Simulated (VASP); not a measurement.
VASP runs on Co (hcp) share one base input (PBE GGA, plane waves, VASP's PBE PAW potentials (set 64)) and change the settings named in each case.

File POSCAR:
```
Co
1
    1.2801000000    -2.2171980000     0.0000000000
    1.2801000000     2.2171980000     0.0000000000
    0.0000000000     0.0000000000     4.1514000000
Co
2
Direct
  0.3333330000   0.6666670000   0.2500000000
  0.6666670000   0.3333330000   0.7500000000
```

### INCAR
```
SYSTEM  =  Co
ENCUT  =  400
ALGO  =  Normal
LORBIT  =  10
ISMEAR  =  1   # Methfessel-Paxton
SIGMA  =  0.1   # width (eV)
NELM  =  100   # most electronic steps
ISPIN  =  2
PREC  =  Accurate
ISIF  =  2
EDIFF  =  1E-6   # SCF stop (eV)
LMAXMIX  =  4   # l cut-off of mixed one-centre charges
LREAL  =  .FALSE.   # projection in real space or not
GGA  =  PE
LCHARG  =  .FALSE.
LASPH  =  .TRUE.
LWAVE  =  .FALSE.
MAGMOM  =  1.8 1.8
```

**KPOINTS**
```
Automatic mesh
0
Gamma
15 15 8
0 0 0
```

POTCAR, in this order: Co (PBE.64 set). Program: vasp_std.

```csv
change,E(σ→0) (eV/atom),pressure (GPa),moment (μB/cell),−TS (eV/cell),irreducible k-points
base run,-6.9904,-15.34,3.31,0.0000,135
KPOINTS 4×4×2 Γ-centred mesh,-6.9779,-14.51,3.38,0.0009,8
KPOINTS 5×5×3 Γ-centred mesh,-6.9744,-13.80,3.59,0.0029,10
KPOINTS 8×8×4 Γ-centred mesh,-6.9908,-15.59,3.28,0.0006,30
KPOINTS 11×11×6 Γ-centred mesh,-6.9853,-16.15,3.19,-0.0016,64
KPOINTS 14×14×7 Γ-centred mesh,-6.9867,-14.72,3.39,-0.0012,96
KPOINTS 20×20×11 Γ-centred mesh,-6.9878,-15.71,3.25,0.0003,264
KPOINTS 21×21×11 Γ-centred mesh,___,-15.04,3.36,0.0000,288
```

Complete the blank.

- KPOINTS 21×21×11 Γ-centred mesh, E(σ→0) (eV/atom): -6.9881

Left out are runs that ran out of time, are held back, or changed the cell or the kind of run, fixed moments of cells without a moment, rows past the twelfth, gaps on odd meshes, pressures of charged cells and columns that move by less than the noise.

The compound is Co in the hcp structure. The cell was not relaxed at this level. Pressure and moment still scatter between the two densest meshes (-15.71 and -15.04 GPa, 3.25 and 3.36 μB per two-atom cell), so they are not converged to the digits shown. The spin order is the one that the start imposed; others were not tried in this run.
